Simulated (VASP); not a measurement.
# TiGa2 (P4/mmm) in VASP: notebook

Runs on TiGa2. Level: PBE. Tasks: single point, relaxation of cell and atoms.

All numbers are computed with VASP 6.6.1; they aren't measurements. Logs are shortened: lines on timing, memory, paths and dates and some standing lists are left out, and cuts for length are marked.

## 1. The cell of the first run

The structure is tetragonal, space group P4/mmm (No. 123). Conventional cell: a = 3.553 Å, b = 3.553 Å, c = 5.088 Å, α = 90.00°, β = 90.00°, γ = 90.00°. Ti (site symmetry 4/mmm) is surrounded by 2 Ga at 2.54 Å. Around Ga (site symmetry 4/mmm) lie 4 Ga at 2.51 Å. Ga (site symmetry 4/mmm) has 4 Ga at 2.51 Å and 2 Ti at 2.54 Å as nearest neighbours.

The cell was built by a generator and needn't be a form met in nature.

## 2. Single point, PBE (random cell by space group and Wyckoff sites (P4/mmm, No. 123))

The input, INCAR:

```
PREC = Accurate
ENCUT = 520
EDIFF = 1E-7
ISMEAR = 0
SIGMA = 0.1
LREAL = False
LASPH = True
NELM = 100
ALGO = Normal
ISIF = 2
LWAVE = False
LCHARG = True
GGA = PE
LELF = True
LVHAR = True
NBANDS = 26
```

The input, KPOINTS:

```
Automatic mesh
0
Gamma
  6 6 4
```

The input, POSCAR:

```
TiGa2
1.0
    3.5534334711      0.0000000000      0.0000000000
    0.0000000000      3.5534334711      0.0000000000
    0.0000000000      0.0000000000      5.0878213602
Ti Ga
1 2
Direct
    0.5000000000      0.5000000000      0.5000000000
    0.0000000000      0.0000000000      0.0000000000
    0.5000000000      0.5000000000      0.0000000000
```

Potentials or basis: VASP PAW PBE potentials, release 64 (Ti_sv, Ga_d).

Started as:

```bash
> cat potpaw_PBE.64/Ti_sv/POTCAR potpaw_PBE.64/Ga_d/POTCAR > POTCAR
> mpirun -np 1 vasp_std > vasp.out
```

OUTCAR:

```text
PREC = Accurate
   ENCUT = 520
   EDIFF = 1E-7
   ISMEAR = 0
   LREAL = False
   LASPH = True
   NELM = 100
   ISIF = 2
   GGA = PE

 ion  position               nearest neighbor table
   1  0.500  0.500  0.500-   3 2.54   3 2.54
   2  0.000  0.000  0.000-   3 2.51   3 2.51   3 2.51   3 2.51
   3  0.500  0.500  0.000-   2 2.51   2 2.51   2 2.51   2 2.51   1 2.54   1 2.54

  LATTYP: Found a simple tetragonal cell.
 ALAT       =     3.5534334711
 C/A-ratio  =     1.4318043103

  Lattice vectors:

 A1 = (   3.5534334711,   0.0000000000,   0.0000000000)
 A2 = (   0.0000000000,   3.5534334711,   0.0000000000)
 A3 = (   0.0000000000,   0.0000000000,   5.0878213602)

Analysis of symmetry for initial positions (statically):
=====================================================================
 Subroutine PRICEL returns:
 Original cell was already a primitive cell.

 Routine SETGRP: Setting up the symmetry group for a
 simple tetragonal supercell.

 Subroutine GETGRP returns: Found 16 space group operations
 (whereof 16 operations were pure point group operations)
 out of a pool of 16 trial point group operations.

The static configuration has the point symmetry D_4h.

Analysis of symmetry for dynamics (positions and initial velocities):
=====================================================================
 Subroutine PRICEL returns:
 Original cell was already a primitive cell.

 Routine SETGRP: Setting up the symmetry group for a
 simple tetragonal supercell.

 Subroutine GETGRP returns: Found 16 space group operations
 (whereof 16 operations were pure point group operations)
 out of a pool of 16 trial point group operations.

The dynamic configuration has the point symmetry D_4h.

 Subroutine INISYM returns: Found 16 space group operations
 (whereof 16 operations are pure point group operations),
 and found     1 'primitive' translations

----------------------------------------------------------------------------------------

                                     Primitive cell

  volume of cell :      64.2434

  direct lattice vectors                    reciprocal lattice vectors
     3.553433471  0.000000000  0.000000000     0.281417960  0.000000000  0.000000000
     0.000000000  3.553433471  0.000000000     0.000000000  0.281417960  0.000000000
     0.000000000  0.000000000  5.087821360     0.000000000  0.000000000  0.196547781

  length of vectors
     3.553433471  3.553433471  5.087821360     0.281417960  0.281417960  0.196547781

  position of ions in fractional coordinates (direct lattice)
     0.500000000  0.500000000  0.500000000
     0.000000000  0.000000000  0.000000000
     0.500000000  0.500000000  0.000000000

  ion indices of the primitive-cell ions
   primitive index   ion index
                 1           1
                 2           2
                 3           3

----------------------------------------------------------------------------------------

 KPOINTS: Automatic mesh

Automatic generation of k-mesh.
 Grid dimensions read from file:
 generate k-points for:    6    6    4

 Generating k-lattice:

  Cartesian coordinates                     Fractional coordinates (reciprocal lattice)
     0.046902993  0.000000000  0.000000000     0.166666667  0.000000000  0.000000000
     0.000000000  0.046902993  0.000000000     0.000000000  0.166666667  0.000000000
     0.000000000  0.000000000  0.049136945     0.000000000  0.000000000  0.250000000

  Length of vectors
     0.046902993  0.046902993  0.049136945

  Shift w.r.t. Gamma in fractional coordinates (k-lattice)
     0.000000000  0.000000000  0.000000000

 Subroutine IBZKPT returns following result:
 ===========================================

 Found     30 irreducible k-points:

 Following reciprocal coordinates:
            Coordinates               Weight
  0.000000  0.000000  0.000000      1.000000
  0.166667  0.000000  0.000000      4.000000
  0.333333  0.000000  0.000000      4.000000
  0.500000  0.000000  0.000000      2.000000
  0.166667  0.166667  0.000000      4.000000
  0.333333  0.166667  0.000000      8.000000
[... 16 lines left out ...]
  0.333333  0.000000  0.500000      4.000000
  0.500000  0.000000  0.500000      2.000000
 [... further k-points ...]
   k-points           NKPTS =     30   k-points in BZ     NKDIM =     30   number of bands    NBANDS=     26
   number of dos      NEDOS =    301   number of ions     NIONS =      3
   total plane-waves  NPLWV =  31360
   dimension x,y,z NGX =    28 NGY =   28 NGZ =   40
   dimension x,y,z NGXF=    56 NGYF=   56 NGZF=   80
   ions per type =               1   2
   NGX,Y,Z   is equivalent  to a cutoff of  13.10, 13.10, 13.07 a.u.
   NGXF,Y,Z  is equivalent  to a cutoff of  26.20, 26.20, 26.14 a.u.
 SYSTEM =  unknown system
   PREC   = accura    normal or accurate (medium, high low for compatibility)
   ISTART =      0    job   : 0-new  1-cont  2-samecut
   ICHARG =      2    charge: 1-file 2-atom 10-const
   ISPIN  =      1    spin polarized calculation?
   LNONCOLLINEAR =      F non collinear calculations
   LSORBIT =      F    spin-orbit coupling
   LASPH  =      T    aspherical Exc in radial PAW
   ENCUT  =  520.0 eV  38.22 Ry    6.18 a.u.   6.61  6.61  9.46*2*pi/ulx,y,z
   NELM   =    100;   NELMIN=  2; NELMDL= -5     # of ELM steps
   EDIFF  = 0.1E-06   stopping-criterion for ELM
   LREAL  =      F    real-space projection
   EDIFFG = 0.1E-05   stopping-criterion for IOM
   NSW    =      0    number of steps for IOM
   IBRION =     -1    ionic relax: 0-MD 1-quasi-New 2-CG
   NFREE  =      0    steps in history (QN), initial steepest desc. (CG)
   ISIF   =      2    stress and relaxation
   ISYM   =      2    0-nonsym 1-usesym 2-fastsym
   POTIM  = 0.5000    time-step for ionic-motion
   TEBEG  =    0.0;   TEEND  =   0.0 temperature during run
   PSTRESS=    0.0 pullay stress
   NELECT =      38.0000    total number of electrons
   NUPDOWN=      -1.0000    fix difference up-down
   EMIN   =  10.00;   EMAX   =-10.00  energy-range for DOS
   EFERMI =   0.00;   METHOD = LEGACY
   ISMEAR =     0;   SIGMA  =   0.10  broadening in eV -4-tet -1-fermi 0-gaus
   EFERMI_NEDOS =   21; number of points for ismear=-14 and -15
   IALGO  =     38    algorithm
   IMIX   =      4    mixing-type and parameters
     AMIX     =   0.40;   BMIX     =  1.00
     AMIX_MAG =   1.60;   BMIX_MAG =  1.00
  volume/ion in A,a.u.               =      21.41       144.51
  Fermi-wavevector in a.u.,A,eV,Ry     =   1.374232  2.596921 25.694775  1.888513
  Thomas-Fermi vector in A             =   2.499677
   LORBIT       =      0    0 simple, 1 ext, 2 COOP (PROOUT), +10 PAW based schemes
   GGA     = PE    functional components
   LHFCALC =     F    Hartree Fock is set to
   AEXX    =    0.0000 exact exchange contribution
   IVDW    =     0    specifies the selected vdW correction
   LEPSILON=     F    determine dielectric tensor
   LRPA    =     F    only Hartree local field effects (RPA)
 non-spin polarized calculation
 Gauss-broadening in eV      SIGMA  =   0.10
  energy-cutoff  :      520.00
  volume of cell :       64.24
 maximum number of plane-waves:      1752
 NGX is ok and might be reduce to    28
   NGX = 13   NGY = 13   NGZ = 19

 number of electron      38.0000045 magnetization

 Free energy of the ion-electron system (eV)
  ---------------------------------------------------
  ext. energy  EPLUGINS =         0.00000000
  ---------------------------------------------------
  free energy    TOTEN  =       -11.69695729 eV

  energy without entropy =      -11.66973337  energy(sigma->0) =      -11.68334533

 E-fermi :   5.0619     XC(G=0): -10.2827

 val. band max:        5.0483248605   @ k =   0.1667   0.0000   0.0000
 cond. band min:       5.0621156641   @ k =   0.0000   0.0000   0.2500
 fundamental gap:      0.0137908036
 Fermi energy:         5.0618702152

 k-point     1 :       0.0000    0.0000    0.0000
  band No.  band energies     occupation
      1     -52.3632      2.00000
      2     -28.6451      2.00000
      3     -28.6451      2.00000
      4     -28.5225      2.00000
      5     -10.3595      2.00000
      6     -10.1827      2.00000
[... 18 lines left out ...]
     25       9.2435      0.00000
     26      11.2498      0.00000

 k-point     2 :       0.1667    0.0000    0.0000
  band No.  band energies     occupation
      1     -52.3625      2.00000
      2     -28.6557      2.00000
      3     -28.6443      2.00000
      4     -28.5215      2.00000
      5     -10.3019      2.00000
      6     -10.1320      2.00000
[... 18 lines left out ...]
     25       9.8881      0.00000
     26      11.1804      0.00000

 k-point     3 :       0.3333    0.0000    0.0000
  band No.  band energies     occupation
      1     -52.3611      2.00000
      2     -28.6769      2.00000
      3     -28.6427      2.00000
      4     -28.5194      2.00000
      5     -10.1407      2.00000
      6     -10.0066      2.00000
[... 18 lines left out ...]
     25       9.3832      0.00000
     26      10.2954      0.00000

 k-point     4 :       0.5000    0.0000    0.0000
  band No.  band energies     occupation
      1     -52.3604      2.00000
      2     -28.6874      2.00000
      3     -28.6418      2.00000
      4     -28.5184      2.00000
      5      -9.9713      2.00000
      6      -9.9187      2.00000
[... 18 lines left out ...]
     25       8.9740      0.00000
     26       9.2181      0.00000
[... 496 lines left out ...]
      1     -52.3624      2.00000
      2     -28.6558      2.00000
      3     -28.6444      2.00000
      4     -28.5259      2.00000
      5     -10.3019      2.00000
      6     -10.1317      2.00000
[... 18 lines left out ...]
     25       9.8665      0.00000
     26      11.9980      0.00000

 k-point    23 :       0.3333    0.0000    0.5000
  band No.  band energies     occupation
      1     -52.3610      2.00000
      2     -28.6769      2.00000
      3     -28.6427      2.00000
      4     -28.5238      2.00000
      5     -10.1407      2.00000
      6     -10.0064      2.00000
[... 18 lines left out ...]
     25      10.1914      0.00000
     26      12.3101      0.00000

 k-point    24 :       0.5000    0.0000    0.5000
  band No.  band energies     occupation
      1     -52.3603      2.00000
      2     -28.6874      2.00000
      3     -28.6419      2.00000
      4     -28.5227      2.00000
      5      -9.9716      2.00000
      6      -9.9186      2.00000
[... 18 lines left out ...]
     25      10.3735      0.00000
     26      11.4393      0.00000

 [... further k-points ...]

------------------------ aborting loop because EDIFF is reached ----------------------------------------

  FORCE on cell =-STRESS in cart. coord.  units (eV):
  Direction    XX          YY          ZZ          XY          YZ          ZX
  --------------------------------------------------------------------------------------
  -------------------------------------------------------------------------------------
  Total        0.1987786      0.1987786     -0.0243793      0.0000000      0.0000000      0.0000000
  in kB        4.9573762      4.9573762     -0.6079996      0.0000000      0.0000000      0.0000000
  external PRESSURE =       3.1022509 kB  Pullay stress =       0.0000000 kB

 VOLUME and BASIS-vectors are now :
 -----------------------------------------------------------------------------
  energy-cutoff  :      520.00
  volume of cell :       64.24
      direct lattice vectors                 reciprocal lattice vectors
     3.553433471  0.000000000  0.000000000     0.281417960  0.000000000  0.000000000
     0.000000000  3.553433471  0.000000000     0.000000000  0.281417960  0.000000000
     0.000000000  0.000000000  5.087821360     0.000000000  0.000000000  0.196547781

 POSITION                                       TOTAL-FORCE (eV/Angst)
 -----------------------------------------------------------------------------------
      1.77672      1.77672      2.54391         0.000000      0.000000      0.000000
      0.00000      0.00000      0.00000         0.000000      0.000000      0.000000
      1.77672      1.77672      0.00000         0.000000      0.000000      0.000000
 -----------------------------------------------------------------------------------
    total drift:                                0.000000      0.000000     -0.000000

  FREE ENERGIE OF THE ION-ELECTRON SYSTEM (eV)
  ---------------------------------------------------
  free  energy   TOTEN  =       -11.6969572857 eV

  energy  without entropy=      -11.6697333707  energy(sigma->0) =      -11.68334533
```

It took 34 s on 1 thread of Intel Xeon Platinum 8488C (Sapphire Rapids), shared host; peak memory 0.19 GiB.

What came out:

- Free energy: -11.6970 eV
- Pressure: 0.3 GPa
- Band gap on the k mesh: none (metal or under the smearing width)

Stress tensor (GPa, compression positive):
```
 0.50  0.00  0.00
 0.00  0.50  0.00
 0.00  0.00 -0.06
```

## 3. Relaxation of cell and atoms, PBE (random cell by space group and Wyckoff sites (P4/mmm, No. 123))

The input, INCAR:

```
PREC = Accurate
ENCUT = 600
EDIFF = 1E-6
ISMEAR = 0
SIGMA = 0.1
LREAL = F
LASPH = T
NELM = 100
ALGO = Normal
ISIF = 3
LWAVE = F
LCHARG = F
GGA = PE
IBRION = 2
NSW = 90
EDIFFG = -0.04
```

KPOINTS is that of step 2.

The input, POSCAR:

```
TiGa2
1.0
    3.4346734100      0.0000000000      0.0000000000
    0.0000000000      3.4346734100      0.0000000000
    0.0000000000      0.0000000000      5.0580412500
Ti Ga
1 2
Direct
    0.5000000000      0.5000000000      0.5000000000
    0.0000000000      0.0000000000      0.0000000000
    0.5000000000      0.5000000000      0.0000000000
```

Potentials or basis: VASP PAW PBE potentials, release 64 (Ti_sv, Ga_d).

Started as:

```bash
> cat potpaw_PBE.64/Ti_sv/POTCAR potpaw_PBE.64/Ga_d/POTCAR > POTCAR
> mpirun -np 1 vasp_std > vasp.out
```

It took 93 s on 1 thread of Intel Xeon Platinum 8488C (Sapphire Rapids), shared host; peak memory 0.2 GiB.

The run converged. Its results:

* Free energy: -11.6959 eV
* Relaxed volume: 21.51 Å³/atom
* Relaxed cell: a = 3.563 Å, b = 3.563 Å, c = 5.082 Å, α = 90.00°, β = 90.00°, γ = 90.00°
* Space group after relaxing (to 0.05 Å): P4/mmm (No. 123)
* Energy gained by relaxing: 33.0 meV/atom
* Ionic steps: 4
* Pressure after relaxing: 0.1 GPa
* Band gap on the k mesh: none (metal or under the smearing width)

Step by step:
| step | energy change (eV) | largest force (eV/Å) | pressure (GPa) | volume (Å³) |
| --- | --- | --- | --- | --- |
| 1 | 0.0000 | 0.0000 | 5.60 | 59.67 |
| 2 | -0.0946 | 0.0000 | -1.08 | 65.85 |
| 3 | -0.0983 | 0.0000 | -0.18 | 64.71 |
| 4 | -0.0989 | 0.0000 | 0.12 | 64.53 |

Final structure:
```xyz
3
Lattice="3.5633 0.0000 0.0000 0.0000 3.5633 0.0000 0.0000 0.0000 5.0819" Properties=species:S:1:pos:R:3 pbc="T T T"
Ti    1.7817    1.7817    2.5409
Ga    0.0000    0.0000    0.0000
Ga    1.7817    1.7817    0.0000
```

Levels at points of the mesh, in eV from the Fermi level:
```
           k point  band 15  band 16  band 17  band 18  band 19  band 20  band 21  band 22  band 23
(0.00, 0.00, 0.00)   -10.22    -2.45    -1.69    -0.34     0.66     0.71     0.71     0.95     0.95
(0.50, 0.00, 0.00)    -7.53    -7.04    -1.03    -0.46     0.35     0.74     1.05     1.55     2.14
(0.50, 0.50, 0.00)    -5.07    -4.30    -3.67    -3.67     0.05     0.05     0.25     1.64     1.96
(0.00, 0.00, 0.50)    -9.85    -4.75    -0.80    -0.30    -0.30    -0.29     1.35     2.55     2.55
(0.50, 0.00, 0.50)    -7.04    -6.98    -2.35    -1.34    -0.31     0.64     0.83     0.84     2.16
(0.50, 0.50, 0.50)    -4.29    -3.94    -3.83    -3.83    -1.32    -1.12     1.37     1.37     1.64
```
